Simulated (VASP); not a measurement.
Calculation: PBE GGA, VASP's PBE PAW potentials (set 64) (plane waves; VASP).

VASP input:

### KPOINTS
```
Automatic mesh
0
Gamma
7 7 1
0 0 0
```

### POSCAR
```
WS2
1.0
  3.1853150251   0.0000000000   0.0000000000
 -1.5926575125   2.7585638813   0.0000000000
  0.0000000000   0.0000000000  19.0753329649
W S
1 2
Cart
  1.5926591052   0.9195203742   9.5376664824
 -0.0000015926   1.8390435071   7.9659578659
 -0.0000015926   1.8390435071  11.1093750990
```

**INCAR**
```
PREC  =  Accurate
LMAXMIX  =  6
LREAL  =  .FALSE.   # projection in real space or not
LCHARG  =  .TRUE.
SYSTEM  =  WS2
LASPH  =  .TRUE.   # aspherical one-centre terms
ISMEAR  =  0
GGA  =  PE   # PBE
LWAVE  =  .FALSE.
EDIFF  =  1E-6   # SCF stop (eV)
ALGO  =  Normal   # blocked Davidson
SIGMA  =  0.05   # width (eV)
ENCUT  =  400
NELM  =  100
```

POTCAR, in this order: W_sv S (PBE.64 set). Program: vasp_std.

The resulting files:

File OSZICAR:
```
       N       E                     dE             d eps       ncg     rms          rms(c)
DAV:   1     0.171501086450E+03    0.17150E+03   -0.12850E+04   336   0.103E+03
DAV:   2    -0.112759894628E+02   -0.18278E+03   -0.18055E+03   359   0.265E+02
DAV:   3    -0.248732250413E+02   -0.13597E+02   -0.13567E+02   373   0.733E+01
DAV:   4    -0.250814730156E+02   -0.20825E+00   -0.20783E+00   391   0.991E+00
DAV:   5    -0.250860061492E+02   -0.45331E-02   -0.45301E-02   358   0.141E+00    0.261E+01
DAV:   6    -0.238675554847E+02    0.12185E+01   -0.80198E+00   321   0.203E+01    0.111E+01
DAV:   7    -0.237534592101E+02    0.11410E+00   -0.23021E+00   320   0.865E+00    0.483E+00
DAV:   8    -0.236766359020E+02    0.76823E-01   -0.44170E-01   322   0.477E+00    0.110E+00
DAV:   9    -0.236758750409E+02    0.76086E-03   -0.20369E-02   359   0.101E+00    0.592E-01
DAV:  10    -0.236743620472E+02    0.15130E-02   -0.78483E-03   341   0.685E-01    0.577E-02
DAV:  11    -0.236741934284E+02    0.16862E-03   -0.62914E-04   355   0.188E-01    0.711E-02
DAV:  12    -0.236741541239E+02    0.39305E-04   -0.70494E-05   349   0.494E-02    0.263E-02
DAV:  13    -0.236741298892E+02    0.24235E-04   -0.19997E-04   335   0.617E-02    0.208E-02
DAV:  14    -0.236742121883E+02   -0.82299E-04   -0.48184E-05   353   0.350E-02    0.150E-02
DAV:  15    -0.236743020930E+02   -0.89905E-04   -0.23484E-05   327   0.248E-02    0.163E-02
DAV:  16    -0.236743429025E+02   -0.40810E-04   -0.55530E-06   309   0.948E-03    0.371E-03
DAV:  17    -0.236743588325E+02   -0.15930E-04   -0.24784E-06   268   0.608E-03    0.340E-03
DAV:  18    -0.236743713587E+02   -0.12526E-04   -0.10472E-06   244   0.367E-03    0.239E-03
DAV:  19    -0.236743847934E+02   -0.13435E-04   -0.78433E-07   251   0.282E-03    0.177E-03
DAV:  20    -0.236743918019E+02   -0.70085E-05   -0.38126E-07   260   0.177E-03    0.188E-03
DAV:  21    -0.236743940030E+02   -0.22011E-05   -0.89050E-08   216   0.917E-04    0.787E-04
DAV:  22    -0.236743946800E+02   -0.67704E-06   -0.25401E-08   162   0.550E-04
   1 F= -.23674395E+02 E0= -.23674395E+02  d E =-.504360E-25
```

OUTCAR:
```
------------------------ aborting loop because EDIFF is reached ----------------------------------------
  FORCE on cell =-STRESS in cart. coord.  units (eV):
  Direction    XX          YY          ZZ          XY          YZ          ZX
  --------------------------------------------------------------------------------------
  Total        0.0589501      0.0589501     -0.0064266      0.0000000     -0.0000000      0.0000000
  in kB        0.5634914      0.5634915     -0.0614302      0.0000000     -0.0000000      0.0000000
  external PRESSURE =       0.3551842 kB  Pullay stress =       0.0000000 kB
  volume of cell :      167.61
      direct lattice vectors                 reciprocal lattice vectors
     3.185315025  0.000000000  0.000000000     0.313940691  0.181253733  0.000000000
    -1.592657512  2.758563881  0.000000000     0.000000000  0.362507465  0.000000000
     0.000000000  0.000000000 19.075332965     0.000000000  0.000000000  0.052423724
 POSITION                                       TOTAL-FORCE (eV/Angst)
 -----------------------------------------------------------------------------------
      1.59266      0.91952      9.53767        -0.000000      0.000000      0.000000
     -0.00000      1.83904      7.96596         0.000000      0.000000     -0.006507
     -0.00000      1.83904     11.10938         0.000000      0.000000      0.006507
 -----------------------------------------------------------------------------------
    total drift:                               -0.000152      0.000086      0.000000
  FREE ENERGIE OF THE ION-ELECTRON SYSTEM (eV)
  ---------------------------------------------------
  free  energy   TOTEN  =       -23.6743946800 eV

  energy  without entropy=      -23.6743946800  energy(sigma->0) =      -23.67439468
```
(Selected blocks of OUTCAR.)

The cell holds a wide vacuum, so values per volume refer to the whole cell.

The cell is a sheet with vacuum, built from a generated structure.
